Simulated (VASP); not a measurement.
Output of a VASP run:

**OSZICAR**
```
       N       E                     dE             d eps       ncg     rms          rms(c)
DAV:   1     0.191619414451E+03    0.19162E+03   -0.11253E+04  2304   0.141E+03
DAV:   2    -0.333493667405E+01   -0.19495E+03   -0.19279E+03  2544   0.362E+02
DAV:   3    -0.216343329781E+02   -0.18299E+02   -0.17730E+02  3536   0.100E+02
DAV:   4    -0.221849230181E+02   -0.55059E+00   -0.55036E+00  2880   0.174E+01
DAV:   5    -0.222067465401E+02   -0.21824E-01   -0.21822E-01  3592   0.295E+00    0.133E+01
DAV:   6    -0.208483080801E+02    0.13584E+01   -0.40715E+01  3048   0.486E+01    0.992E+00
DAV:   7    -0.196801530075E+02    0.11682E+01   -0.23061E+01  3224   0.327E+01    0.489E+00
DAV:   8    -0.194808356371E+02    0.19932E+00   -0.30445E+00  2888   0.137E+01    0.175E+00
DAV:   9    -0.194448247129E+02    0.36011E-01   -0.35169E-01  2912   0.471E+00    0.366E-01
DAV:  10    -0.194459184094E+02   -0.10937E-02   -0.11937E-02  2528   0.103E+00    0.189E-01
DAV:  11    -0.194458686858E+02    0.49724E-04   -0.11053E-02  3496   0.716E-01    0.147E-01
DAV:  12    -0.194455374868E+02    0.33120E-03   -0.18786E-03  3136   0.291E-01    0.371E-02
DAV:  13    -0.194455399184E+02   -0.24317E-05   -0.38910E-05  2552   0.542E-02    0.134E-02
DAV:  14    -0.194455369876E+02    0.29308E-05   -0.19580E-05  3560   0.275E-02    0.349E-03
DAV:  15    -0.194455369726E+02    0.14965E-07   -0.50462E-07  2424   0.526E-03
   1 F= -.19445537E+02 E0= -.19445479E+02  d E =-.174807E-03
```

File OUTCAR:
```
------------------------ aborting loop because EDIFF is reached ----------------------------------------
  FORCE on cell =-STRESS in cart. coord.  units (eV):
  Direction    XX          YY          ZZ          XY          YZ          ZX
  --------------------------------------------------------------------------------------
  Total        1.0985244      1.0985245      1.2196271      0.0000000      0.0000000     -0.0000000
  in kB       29.3702848     29.3702861     32.6081007      0.0000000      0.0000000     -0.0000000
  external PRESSURE =      30.4495572 kB  Pullay stress =       0.0000000 kB
  volume of cell :       59.93
      direct lattice vectors                 reciprocal lattice vectors
     1.721327886 -2.981427421  0.000000000     0.290473421 -0.167704904  0.000000000
     1.721327886  2.981427421  0.000000000     0.290473421  0.167704904  0.000000000
     0.000000000  0.000000000  5.838406145     0.000000000  0.000000000  0.171279622
  FREE ENERGIE OF THE ION-ELECTRON SYSTEM (eV)
  ---------------------------------------------------
  free  energy   TOTEN  =       -19.4455369726 eV

  energy  without entropy=      -19.4453621660  energy(sigma->0) =      -19.44547870
```
(Selected blocks of OUTCAR.)

### POSCAR
```
TiSe2
1
    1.7213278856    -2.9814274205     0.0000000000
    1.7213278856     2.9814274205     0.0000000000
    0.0000000000     0.0000000000     5.8384061450
Ti Se
1 2
Direct
  0.0000000000   0.0000000000   0.0000000000
  0.3333330000   0.6666670000   0.2619488643
  0.6666670000   0.3333330000   0.7380511357
```

Task: Write an INCAR and KPOINTS that could have produced this output.

Result: Several could match; the one computed here: the input of the run itself, PBEsol GGA, plane waves, VASP's PBE PAW potentials (set 64).

### INCAR
```
SYSTEM  =  TiSe2
PREC  =  Accurate; ENCUT  =  480; LREAL  =  .False.
LASPH  =  .True.
EDIFF  =  1E-7; NELM  =  100; ALGO  =  Normal
LMAXMIX  =  4
ISMEAR  =  1; SIGMA  =  0.1
GGA  =  PS
ISIF  =  2
LWAVE  =  .False.; LCHARG  =  .False.
```

**KPOINTS**
```
Automatic mesh
0
G
10 10 6
```

POTCAR, in this order: Ti_sv Se (PBE.64 set). Program: vasp_std.

Without a dispersion term in the relaxation, distances and binding between the weakly bound layers, chains or molecules are unreliable, and so is what depends on them.

The compound is TiSe2 in the 1T layered structure. This cell was strained or had an atom moved on purpose.
